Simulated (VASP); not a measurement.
Calculation: TPSS meta-GGA, VASP's PBE PAW potentials (set 64) (plane waves; VASP).

VASP input:

KPOINTS:
```
Automatic mesh
0
Gamma
12 12 12
0 0 0
```

### INCAR
```
ISIF = 2   # forces and stress, cell fixed
ALGO = Normal   # blocked Davidson
SIGMA = 0.1
LCHARG = .FALSE.
SYSTEM = Eu
PREC = Accurate
LWAVE = .FALSE.
NELM = 100   # most electronic steps
METAGGA = TPSS
LMIXTAU = .TRUE.
LREAL = .FALSE.
LMAXMIX = 6
LASPH = .TRUE.
ISMEAR = 1
EDIFF = 1E-7   # SCF stop (eV)
ENCUT = 520   # plane-wave cut-off (eV)
```

POSCAR:
```
Eu
1
   -2.1779054990     2.1779054990     2.1779054990
    2.1779054990    -2.1779054990     2.1779054990
    2.1779054990     2.1779054990    -2.1779054990
Eu
1
Direct
  0.0000000000   0.0000000000   0.0000000000
```

POTCAR, in this order: Eu_2 (PBE.64 set). Program: vasp_std.

The 4f electrons are frozen in the core of the lanthanide potential, so the 4f levels and their magnetism are missing.

**Question.** What does the run give for the energy per atom (σ→0), band gap (on the k-mesh)?

**Answer.** 
- energy per atom (σ→0): -6.538 eV/atom
- band gap (on the k-mesh): none (metal, semimetal or under 0.01 eV)

OSZICAR:
```
...
DAV:  10    -0.653501697737E+01   -0.87443E-02   -0.47279E-03  1224   0.636E-01    0.112E-01
DAV:  11    -0.653627586582E+01   -0.12589E-02   -0.11500E-04  2136   0.137E-01    0.349E-02
DAV:  12    -0.653757082638E+01   -0.12950E-02   -0.20865E-04  1224   0.117E-01    0.231E-03
DAV:  13    -0.653763738002E+01   -0.66554E-04   -0.15698E-05  2032   0.541E-02    0.173E-03
DAV:  14    -0.653764285375E+01   -0.54737E-05   -0.57632E-06  1656   0.190E-02    0.306E-03
DAV:  15    -0.653764504592E+01   -0.21922E-05   -0.10520E-06  1736   0.793E-03    0.178E-03
DAV:  16    -0.653764504057E+01    0.53567E-08   -0.65588E-08   912   0.318E-03
   1 F= -.65376450E+01 E0= -.65376425E+01  d E =-.763983E-05
```

The crystal is elemental Eu in the bcc structure. This cell is one point of a volume scan, at 0.97 of the reference volume.
